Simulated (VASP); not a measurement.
# TlBi2: structure and properties in VASP, part 2 of 5

What structure does TlBi2 take at this level, and what are its properties? The start is a computed cell from the Materials Project.

VASP 6.6.1; rev-vdW-DF2; plane waves and PAW (Tl_d, Bi_d).

Still holding for the runs below: This run has no spin polarisation. Its electron count is odd, so without a moment it is a metal by construction. The k-mesh is coarse for a metal.

So far. Step 2 (Full relaxation (rev-vdW-DF2)): It ends with forces that vanish by symmetry and a pressure of 0.00 GPa. Step 3 (Second relaxation): It ends with forces that vanish by symmetry and a pressure of -0.02 GPa. The volume moved by under 0.01 %: the run met its threshold at the first step.

### 4. Single point with fields (rev-vdW-DF2)

A single point on the relaxed cell gives a clean self-consistent state, with density, ELF and potential written out.

File INCAR:

```
SYSTEM = TlBi2
PREC = Accurate
ENCUT = 400
EDIFF = 1E-06
NELM = 100
ISMEAR = 1
SIGMA = 0.2
LREAL = .FALSE.
ALGO = Normal
GGA = MK
AGGAC = 0
LUSE_VDW = .TRUE.
PARAM1 = 0.1234
PARAM2 = 0.711357
ZAB_VDW = -1.8867
LASPH = .TRUE.
NBANDS = 27
LORBIT = 11
LWAVE = .FALSE.
LCHARG = .TRUE.
ISIF = 2
LELF = .TRUE.
LVHAR = .TRUE.
```

File POSCAR:

```
TlBi2
1.0
    5.7330791134      0.0000000000      0.0000000000
   -2.8665395567      4.9649921541      0.0000000000
    0.0000000000      0.0000000000      3.3283392157
Tl Bi
1 2
Direct
    0.0000000000      0.0000000000      0.0000000000
    0.6666666700      0.3333333300      0.5000000000
    0.3333333300      0.6666666700      0.5000000000
```

File KPOINTS:

```
Automatic mesh
0
Gamma
5 5 7
0 0 0
```

PAW data sets: Tl_d and Bi_d (PBE family, release 64).

The run is started by

```bash
$ mpirun -np 2 vasp_std
```

What it wrote:

```text
[banner, memory and clock lines left out]
running    2 mpi-ranks, on    1 nodes
 distrk:  each k-point on    2 cores,    1 groups
 distr:  one band on    1 cores,    2 groups

 POSCAR found type information on POSCAR TlBi
 POSCAR found :  2 types and       3 ions
 [... a notice as in an earlier step ...]

 [... a notice as in an earlier step ...]

 LDA part: xc-table for (Slater+PW92), standard interpolation
|                                                                             |
|           W    W    AA    RRRRR   N    N  II  N    N   GGGG   !!!           |
|           W    W   A  A   R    R  NN   N  II  NN   N  G    G  !!!           |
|           W    W  A    A  R    R  N N  N  II  N N  N  G       !!!           |
|           W WW W  AAAAAA  RRRRR   N  N N  II  N  N N  G  GGG   !            |
|           WW  WW  A    A  R   R   N   NN  II  N   NN  G    G                |
|           W    W  A    A  R    R  N    N  II  N    N   GGGG   !!!           |
|                                                                             |
|     The number of bands has been changed from the values supplied in        |
|     The orbitals not found in the WAVECAR file will be initialized with     |
|     random numbers, which is usually adequate. For correlated               |
|     calculations, however, you should redo the groundstate calculation.     |
|     I found NBANDS = 27. Now, NBANDS = 28.                                  |
|                                                                             |

 POSCAR, INCAR and KPOINTS ok, starting setup
 FFT: planning ... GRIDC
 FFT: planning ... GRID_SOFT
 FFT: planning ... GRID
 WAVECAR not read
 entering main loop
       N       E                     dE             d eps       ncg     rms          rms(c)
DAV:   1     0.401797665193E+03    0.40180E+03   -0.19617E+04  1120   0.145E+03
DAV:   2     0.328779581025E+02   -0.36892E+03   -0.36195E+03  1144   0.429E+02
DAV:   3    -0.372871496616E+00   -0.33251E+02   -0.32799E+02  1300   0.145E+02
DAV:   4    -0.150963149136E+01   -0.11368E+01   -0.11347E+01  1300   0.276E+01
DAV:   5    -0.156078295340E+01   -0.51151E-01   -0.51149E-01  1544   0.543E+00    0.209E+00
DAV:   6    -0.153898812773E+01    0.21795E-01   -0.53949E-02  1288   0.202E+00    0.144E+00
DAV:   7    -0.153525252356E+01    0.37356E-02   -0.25254E-02  1232   0.138E+00    0.442E-01
DAV:   8    -0.153511196724E+01    0.14056E-03   -0.29014E-03  1256   0.404E-01    0.373E-02
DAV:   9    -0.153512653425E+01   -0.14567E-04   -0.13958E-04  1540   0.715E-02    0.169E-02
DAV:  10    -0.153513118862E+01   -0.46544E-05   -0.18220E-05  1280   0.421E-02    0.287E-03
DAV:  11    -0.153513086777E+01    0.32085E-06   -0.10803E-06   720   0.114E-02
   1 F= -.15351309E+01 E0= -.15334439E+01  d E =-.506100E-02
```

It took 19 s on 2 MPI ranks of Intel Xeon 6975P-C (Granite Rapids), shared host; peak memory 0.61 GiB; 37 s of CPU time.

From OUTCAR (step 4):

```text
The static configuration has the point symmetry D_6h.

 Found     20 irreducible k-points:

   k-points           NKPTS =     20   k-points in BZ     NKDIM =     20   number of bands    NBANDS=     28

   NELECT =      43.0000    total number of electrons

 E-fermi :   6.7884

 k-point     1 :       0.0000    0.0000    0.0000
  band No.  band energies     occupation
    ...
     18       0.7634      2.00000
     19       3.7618      2.00000
     20       3.7618      2.00000
     21       5.0216      2.00000
     22       5.0216      2.00000
     23       9.5202     -0.00000
     24      12.5248      0.00000
     25      13.2300      0.00000
     26      13.2300      0.00000
     27      13.9810      0.00000
    ...

 k-point     2 :       0.2000    0.0000    0.0000
  band No.  band energies     occupation
    ...
     18       0.3251      2.00000
     19       3.1090      2.00000
     20       3.8824      2.00000
     21       6.1331      2.00004
     22       6.6449      1.93153
     23       9.7560     -0.00000
     24      11.1054      0.00000
     25      12.1853      0.00000
     26      12.4429      0.00000
     27      14.1543      0.00000
    ...

Total vdW correction in eV:      6.9139144

  Total       -0.0046629     -0.0046629     -0.0227069      0.0000000      0.0000000      0.0000000
  in kB       -0.0788560     -0.0788560     -0.3840031      0.0000000      0.0000000      0.0000000
  external PRESSURE =      -0.1805717 kB  Pullay stress =       0.0000000 kB

 POSITION                                       TOTAL-FORCE (eV/Angst)
 -----------------------------------------------------------------------------------
      0.00000      0.00000      0.00000         0.000000      0.000000     -0.000000
      2.86654      1.65500      1.66417         0.000000     -0.000000     -0.000000
     -0.00000      3.30999      1.66417        -0.000000      0.000000      0.000000
 -----------------------------------------------------------------------------------
    total drift:                                0.000000     -0.000000      0.000000

  FREE ENERGIE OF THE ION-ELECTRON SYSTEM (eV)
  ---------------------------------------------------
  free  energy   TOTEN  =        -1.5351308678 eV

  energy  without entropy=       -1.5300698699  energy(sigma->0) =       -1.53344387

Total vdW correction in eV:      6.9139159

[... 8 parts as in an earlier step ...]

[... 5 further parts left out ...]
```

This step gave:

- SCF cycles: 11
- bands: 28
- pressure: -0.01806 GPa

Valence electrons inside each PAW sphere by angular momentum. Sphere charges, by row:

```
atom  s (e)  p (e)  d (e)  tot (e)
 Tl1  1.224  0.324  9.641    11.19
 Bi2  1.539  1.308  9.911    12.76
 Bi3  1.539  1.308  9.911    12.76
```

ELF in the ab plane at fractional z = 0.500, with atoms of Bi within 0.2 Å of it. It is the smooth field of the valence electrons, not physical close to the nuclei.

Values, 15 rows by 16 columns, each cell a mean:
```
0.16 0.15 0.13 0.13 0.20 0.32 0.38 0.40 0.40 0.37 0.29 0.17 0.12 0.13 0.15 0.17
0.14 0.13 0.14 0.22 0.36 0.43 0.48 0.50 0.46 0.41 0.33 0.17 0.12 0.13 0.14 0.15
0.12 0.14 0.24 0.38 0.49 0.54 0.50 0.53 0.55 0.44 0.34 0.18 0.12 0.12 0.13 0.13
0.15 0.24 0.38 0.50 0.49 0.31 0.26 0.40 0.55 0.44 0.32 0.18 0.14 0.13 0.13 0.13
0.24 0.36 0.47 0.51 0.29 0.45 0.27 0.42 0.52 0.41 0.29 0.22 0.22 0.22 0.22 0.21
0.33 0.41 0.52 0.44 0.24 0.30 0.34 0.52 0.45 0.37 0.32 0.35 0.37 0.38 0.36 0.33
0.37 0.42 0.53 0.50 0.38 0.43 0.52 0.46 0.39 0.38 0.41 0.47 0.50 0.48 0.42 0.39
0.38 0.41 0.49 0.55 0.54 0.51 0.44 0.39 0.39 0.45 0.52 0.50 0.51 0.55 0.47 0.40
0.34 0.38 0.41 0.43 0.42 0.39 0.36 0.38 0.46 0.52 0.37 0.27 0.33 0.52 0.48 0.39
0.26 0.28 0.30 0.30 0.29 0.27 0.34 0.43 0.53 0.37 0.35 0.34 0.33 0.53 0.44 0.35
0.17 0.16 0.16 0.16 0.17 0.23 0.37 0.48 0.51 0.28 0.29 0.30 0.48 0.49 0.37 0.24
0.12 0.12 0.12 0.12 0.14 0.24 0.39 0.51 0.53 0.40 0.39 0.51 0.50 0.39 0.25 0.14
0.13 0.14 0.13 0.12 0.13 0.24 0.38 0.46 0.54 0.55 0.53 0.46 0.37 0.24 0.14 0.12
0.16 0.16 0.14 0.12 0.14 0.23 0.36 0.41 0.42 0.43 0.40 0.34 0.22 0.14 0.13 0.14
0.17 0.16 0.14 0.12 0.14 0.23 0.32 0.37 0.38 0.36 0.31 0.21 0.14 0.12 0.14 0.16
```
Columns run along a (5.7 Å), rows up along b (5.7 Å). Atoms in or near the plane, at fractional coordinates: Bi at (0.67, 0.33), Bi at (0.33, 0.67).

Valence density in the ab plane at fractional z = 0.500, with atoms of Bi within 0.2 Å of it. It is the smooth field of the valence electrons, not physical close to the nuclei.

Ten steps, logarithmic in the rise over the least value, from '0' (0.1 e/Å³) to '9' (9.1 e/Å³), each cell a mean:
```
1000011221000001
0000123332100000
0002356642100000
0014688752100000
0136899742000000
1247998631111111
1246775321234321
1234543223566532
1122221135898632
0011001258998531
0000001368986410
0000001467764200
0000001345431000
0000001222210000
1000001111100001
```
Columns run along a (5.7 Å), rows up along b (5.7 Å). Atoms in or near the plane, at fractional coordinates: Bi at (0.67, 0.33), Bi at (0.33, 0.67).

Electrostatic potential energy in the ab plane at fractional z = 0.500, with atoms of Bi within 0.2 Å of it. With pseudopotentials it is smooth inside the atoms' cores, unlike the true potential.

Ten even steps from '_' (-95 eV) to '@' (3 eV), each cell a mean:
```
@@@@@@@@@@@@@@@@@@@@@@@@@@@@@@@@
@@@@@@@@@@@@%%%%%%@@@@@@@@@@@@@@
@@@@@@@@%%++====##@@@@@@@@@@@@@@
@@@@@@%%==..__::**@@@@@@@@@@@@@@
@@@@%%++______::##@@@@@@@@@@@@@@
@@@@##--____..++%%@@@@@@@@@@@@@@
@@@@##==::--**%%@@@@@@%%%%%%@@@@
@@@@%%##**##@@@@@@%%**====**%%@@
@@@@@@@@@@@@@@@@%%++::__..++%%@@
@@@@@@@@@@@@@@@@**::____..**@@@@
@@@@@@@@@@@@@@%%==______==%%@@@@
@@@@@@@@@@@@@@%%++::::==%%@@@@@@
@@@@@@@@@@@@@@%%##**##%%@@@@@@@@
@@@@@@@@@@@@@@@@@@@@@@@@@@@@@@@@
@@@@@@@@@@@@@@@@@@@@@@@@@@@@@@@@
```
Columns run along a (5.7 Å; values clipped at the 3rd and 97th percentile), rows up along b (5.7 Å). Atoms in or near the plane, at fractional coordinates: Bi at (0.67, 0.33), Bi at (0.33, 0.67).

In this run the pressure is -0.02 GPa, small enough to go on.

### 5. Band structure (rev-vdW-DF2)

Levels along the symmetry lines show where the bands peak and cross; KPOINTS_OPT computes them in the converged potential.

Changes to INCAR since step 4:

```diff
@@ -16,8 +16,6 @@
 LASPH = .TRUE.
-NBANDS = 27
+NBANDS = 34
 LORBIT = 11
 LWAVE = .FALSE.
-LCHARG = .TRUE.
-ISIF = 2
-LELF = .TRUE.
-LVHAR = .TRUE.
+LCHARG = .FALSE.
+KPAR = 2
```

POSCAR is that of step 4.

KPOINTS is that of step 4.

File KPOINTS_OPT:

```
Line mode
16
Line-mode
Reciprocal
  0.00000000   0.00000000   0.00000000 GAMMA
  0.50000000   0.00000000   0.00000000 M

  0.50000000   0.00000000   0.00000000 M
  0.33333333   0.33333333   0.00000000 K

  0.33333333   0.33333333   0.00000000 K
  0.00000000   0.00000000   0.00000000 GAMMA

  0.00000000   0.00000000   0.00000000 GAMMA
  0.00000000   0.00000000   0.50000000 A

  0.00000000   0.00000000   0.50000000 A
  0.50000000   0.00000000   0.50000000 L

  0.50000000   0.00000000   0.50000000 L
  0.33333333   0.33333333   0.50000000 H

  0.33333333   0.33333333   0.50000000 H
  0.00000000   0.00000000   0.50000000 A

  0.50000000   0.00000000   0.50000000 L
  0.50000000   0.00000000   0.00000000 M

  0.33333333   0.33333333   0.00000000 K
  0.33333333   0.33333333   0.50000000 H
```

The run is started by

```bash
$ mpirun -np 2 vasp_std
```

What it wrote:

```text
[... set-up lines as in an earlier step ...]
 entering main loop
       N       E                     dE             d eps       ncg     rms          rms(c)
DAV:   1     0.406592104398E+03    0.40659E+03   -0.18527E+04  1376   0.120E+03
DAV:   2     0.351626622319E+02   -0.37143E+03   -0.35888E+03  1392   0.374E+02
DAV:   3    -0.247564952268E+00   -0.35410E+02   -0.34998E+02  1606   0.125E+02
DAV:   4    -0.151049384211E+01   -0.12629E+01   -0.12616E+01  1688   0.247E+01
DAV:   5    -0.156080470403E+01   -0.50311E-01   -0.50308E-01  1958   0.460E+00    0.209E+00
DAV:   6    -0.153904554318E+01    0.21759E-01   -0.43259E-02  1674   0.165E+00    0.144E+00
DAV:   7    -0.153524895409E+01    0.37966E-02   -0.20485E-02  1652   0.114E+00    0.440E-01
DAV:   8    -0.153511101378E+01    0.13794E-03   -0.25145E-03  1494   0.340E-01    0.350E-02
DAV:   9    -0.153512583703E+01   -0.14823E-04   -0.12236E-04  2028   0.642E-02    0.173E-02
DAV:  10    -0.153513123912E+01   -0.54021E-05   -0.17458E-05  1624   0.350E-02    0.323E-03
DAV:  11    -0.153513083799E+01    0.40113E-06   -0.95603E-07   942   0.942E-03
   1 F= -.15351308E+01 E0= -.15334439E+01  d E =-.506086E-02
 Start KPOINTS_OPT (optional k-point list driver)
k-point batch [1-20\144]
       N       E                     dE             ncg
DAV:   1     0.104953611988E+04   -0.60780E+04     1360
DAV:   2    -0.626714383504E+04   -0.73167E+04     1394
DAV:   3    -0.696441141102E+04   -0.69727E+03     1678
DAV:   4    -0.698780458928E+04   -0.23393E+02     1648
DAV:   5    -0.698899308462E+04   -0.11885E+01     2104
DAV:   6    -0.698900963824E+04   -0.16554E-01     1798
DAV:   7    -0.698901016462E+04   -0.52638E-03     2128
DAV:   8    -0.698901017092E+04   -0.62980E-05     1586
DAV:   9    -0.698901017114E+04   -0.21875E-06     1192
[...]
k-point batch [141-144\144]
       N       E                     dE             ncg
DAV:   1     0.135784344881E+05   -0.51675E+04      272
DAV:   2     0.120933485315E+05   -0.14851E+04      280
DAV:   3     0.119579454965E+05   -0.13540E+03      312
DAV:   4     0.119531312006E+05   -0.48143E+01      348
DAV:   5     0.119529685505E+05   -0.16265E+00      398
DAV:   6     0.119529665425E+05   -0.20080E-02      372
DAV:   7     0.119529664945E+05   -0.48043E-04      386
DAV:   8     0.119529664937E+05   -0.76499E-06      304
```

Run time: 70 s. Hardware: 2 MPI ranks; peak memory 0.85 GiB; 2.3 min of CPU time.

OUTCAR, selected parts (step 5):

```text
   k-points           NKPTS =     20   k-points in BZ     NKDIM =     20   number of bands    NBANDS=     34

   NELECT =      43.0000    total number of electrons

 E-fermi :   6.7884

 k-point     2 :       0.2000    0.0000    0.0000
  band No.  band energies     occupation
    ...
     18       0.3251      2.00000
     19       3.1090      2.00000
     20       3.8824      2.00000
     21       6.1332      2.00004
     22       6.6449      1.93153
     23       9.7560     -0.00000
     24      11.1054      0.00000
     25      12.1853      0.00000
     26      12.4429      0.00000
     27      14.1543      0.00000
    ...

Total vdW correction in eV:      6.9139150

  Total       -0.0055152     -0.0055152     -0.0241939      0.0000000      0.0000000      0.0000000
  in kB       -0.0932685     -0.0932685     -0.4091496      0.0000000      0.0000000      0.0000000
  external PRESSURE =      -0.1985622 kB  Pullay stress =       0.0000000 kB

 POSITION                                       TOTAL-FORCE (eV/Angst)
 -----------------------------------------------------------------------------------
      0.00000      0.00000      0.00000         0.000000      0.000000      0.000000
      2.86654      1.65500      1.66417         0.000000     -0.000000      0.000000
     -0.00000      3.30999      1.66417        -0.000000      0.000000      0.000000
 -----------------------------------------------------------------------------------
    total drift:                                0.000000     -0.000000      0.000000

  FREE ENERGIE OF THE ION-ELECTRON SYSTEM (eV)
  ---------------------------------------------------
  free  energy   TOTEN  =        -1.5351308380 eV

  energy  without entropy=       -1.5300699787  energy(sigma->0) =       -1.53344388

Total vdW correction in eV:      6.9139146

[... 10 parts as in an earlier step ...]

[... 6 further parts left out ...]
```

Spin-orbit coupling is off here; with elements this heavy it splits and shifts levels by tenths of an eV or more.

This step gave:

| Property | Result |
| --- | --- |
| bands | 34 |
| pressure | -0.01986 GPa |

The electronic bands at the labelled points (eV, zero at the Fermi level; # counts the bands kept):

```
          point     #3     #4     #5     #6     #7    #8    #9   #10
              Γ  -3.03  -3.03  -1.77  -1.77   2.73  5.74  6.44  6.44
0.47 of the way  -3.80  -2.75  -0.37   0.26   3.05  3.83  5.29  5.38
              M  -4.29  -0.48  -0.04   1.86   3.01  3.41  3.76  4.46
0.53 of the way  -3.44  -1.06  -0.81   2.47   3.69  3.76  3.88  4.39
              K  -2.00  -1.80  -1.80   2.88   4.15  4.15  4.25  4.25
0.47 of the way  -3.23  -3.11   0.65   0.95   2.64  3.27  5.03  5.21
              Γ  -3.03  -3.03  -1.77  -1.77   2.73  5.74  6.44  6.44
0.47 of the way  -2.45  -2.45  -1.09  -0.89  -0.89  1.57  4.42  5.66
              A  -2.01  -1.82  -1.46  -1.46  -0.18  1.68  1.68  2.25
0.47 of the way  -2.76  -2.16  -1.71  -1.70  -0.10  1.85  2.41  2.96
              L  -4.07  -2.46  -2.39  -1.96   1.53  2.38  2.43  3.48
0.47 of the way  -3.96  -3.05  -2.84  -0.89   1.76  2.06  2.10  4.12
              H  -3.58  -3.58  -3.39   0.72   0.72  1.40  3.32  3.32
0.53 of the way  -2.86  -2.38  -2.32  -0.86  -0.37  2.11  2.76  2.82
              A  -2.01  -1.82  -1.46  -1.46  -0.18  1.68  1.68  2.25
      jump to L  -4.07  -2.46  -2.39  -1.96   1.53  2.38  2.43  3.48
0.53 of the way  -3.51  -0.89  -0.48   0.50   0.94  2.45  3.19  3.61
              M  -4.29  -0.48  -0.04   1.86   3.01  3.41  3.76  4.46
      jump to K  -2.00  -1.80  -1.80   2.88   4.15  4.15  4.25  4.25
0.53 of the way  -1.77  -1.26  -1.26  -0.43  -0.43  2.50  3.74  4.70
              H  -3.58  -3.58  -3.39   0.72   0.72  1.40  3.32  3.32
```

Of the projections kept (Tl, Bi), the largest for each band there; the rest of the weight can lie on other orbitals:

```
point       #3       #4       #5       #6       #7       #8       #9      #10
    Γ  Bi 0.95  Bi 0.95  Bi 0.61  Bi 0.61  Bi 0.93  Bi 1.00  Bi 0.66  Bi 0.66
    M  Bi 0.87  Bi 0.75  Bi 0.81  Bi 0.95  Tl 0.60  Bi 0.51  Bi 0.99  Bi 0.97
    K  Bi 0.66  Bi 0.82  Bi 0.82  Bi 1.00  Bi 0.99  Bi 0.99  Tl 0.54  Tl 0.54
    Γ  Bi 0.95  Bi 0.95  Bi 0.61  Bi 0.61  Bi 0.93  Bi 1.00  Bi 0.66  Bi 0.66
    A  Tl 0.62  Bi 1.00  Bi 1.00  Bi 1.00  Tl 0.86  Bi 0.91  Bi 0.91  Tl 0.92
    L  Bi 0.93  Bi 0.78  Bi 0.61  Bi 0.96  Tl 0.78  Bi 0.63  Bi 0.99  Bi 1.00
```

There is no gap at this level.

(Continued in part 3 of 5.)

[Lines on the potential files, build, host, timing and source positions are cut from VASP's logs without a mark.]

[Logs are printed without paths, hosts, clocks, repeated set-up lines and the standing remarks that a program may print on its own settings, such as how far it seeks lower states.]

[Hosts, paths, dates, database ids (printed as entryN), source tags and the programs' standing remarks are cut or masked in the printed files.]

[A measured line is paired with the nearest computed mode of its activity, which favours agreement.]

[In band tables of VASP the shares of atoms and orbitals are scaled to a sum of 1 inside the atoms' spheres.]
